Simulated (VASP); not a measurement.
A 63-atom supercell of BN (zinc blende) holds C on the B site with a neighbouring N vacancy in charge state +1. It is relaxed twice with PBE, with the total moment held at 1 and at 3 μB, and the energies are then computed at fixed positions. Method for the energies: HSE06 screened hybrid, VASP's PBE PAW potentials (set 64) (plane waves; VASP). Numerical set-up: PREC = Normal, LREAL = Auto, ISYM = 0, NELECT = 251.0, EDIFF = 1E-5, 400 eV cut-off, 1×1×1 Γ-centred mesh, Gaussian smearing of 0.050 eV, potentials B N C.

The cell is charged, with a uniform compensating background. The supercell is sampled at Γ alone, which is coarse: total energies, pressure and levels can be off, energies of defects by several tenths of an eV.

Problem. Which spin state lies lower, and by how much?

Solution. The state with 1 μB lies lower, by 3.75 eV.

The cell is a supercell with a defect, built from BN (zinc blende). The cell's shape and the atomic positions of each spin state come from PBE relaxations; the HSE06 energies are single points at these geometries.
